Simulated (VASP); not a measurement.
An input for Quantum ESPRESSO's pw.x (written as the equivalent of a VASP run, and not itself run):

```
&CONTROL
  calculation = 'vc-relax'
  pseudo_dir = './pseudo'
  outdir = './out'
  tprnfor = .true.
  tstress = .true.
  nstep = 60
  forc_conv_thr = 0.00078
/
&SYSTEM
  ibrav = 0
  nat = 3
  ntyp = 2
  ecutwfc = 86
  occupations = 'smearing'
  smearing = 'gaussian'
  degauss = 0.003675
  input_dft = 'pbe'
  vdw_corr = 'grimme-d3'
  dftd3_version = 4
  dftd3_threebody = .false.
/
&ELECTRONS
  conv_thr = 7.3e-08
  electron_maxstep = 100
/
&IONS
/
&CELL
  cell_dofree = 'shape'
/
ATOMIC_SPECIES
  Mo 95.950 Mo.upf
  Se 78.971 Se.upf
CELL_PARAMETERS angstrom
     3.2852343    0.0000000    0.0000000
    -1.6426171    2.8450968   -0.0000000
     0.0000000    0.0000000   19.3920800
ATOMIC_POSITIONS crystal
  Mo   0.6666670  0.3333330  0.5000000
  Se   0.3333330  0.6666670  0.5864628
  Se   0.3333330  0.6666670  0.4135372
K_POINTS automatic
  7 7 1 0 0 0
```

Question: Write the VASP files for the same calculation (PBE-D3(BJ)).

Answer: Several could match; the one computed here: 
### INCAR
```
ALGO=Normal
EDIFF=1E-6
EDIFFG=-0.02
ENCUT=400
GGA=PE
IBRION=2
ISIF=4
ISMEAR=0
IVDW=12
LASPH=.TRUE.
LCHARG=.FALSE.
LMAXMIX=4
LREAL=.FALSE.
LWAVE=.FALSE.
NELM=100
NSW=60
PREC=Accurate
SIGMA=0.05
SYSTEM=MoSe2 monolayer
```

POSCAR:
```
MoSe2 monolayer
1.0
  3.2852342800   0.0000000000   0.0000000000
 -1.6426171400   2.8450967635   0.0000000000
  0.0000000000   0.0000000000  19.3920800014
Mo Se
1 2
Direct
  0.6666670000   0.3333330000   0.5000000000
  0.3333330000   0.6666670000   0.5864628476
  0.3333330000   0.6666670000   0.4135371524
```

### KPOINTS
```
Regular mesh
0
Gamma
7 7 1
```

POTCAR, in this order: Mo_sv Se (PBE.64 set). Program: vasp_std.

Limits of the translation: the potentials are each code's own (VASP's PAW set, PseudoDojo norm-conserving files in pw.x), so ENCUT and ecutwfc are chosen apart and not converted; conv_thr bounds pw.x's estimated SCF error, while EDIFF bounds the energy change between steps; forc_conv_thr acts on force components and is met together with etot_conv_thr.

The cell is a sheet with vacuum, built from a generated structure.
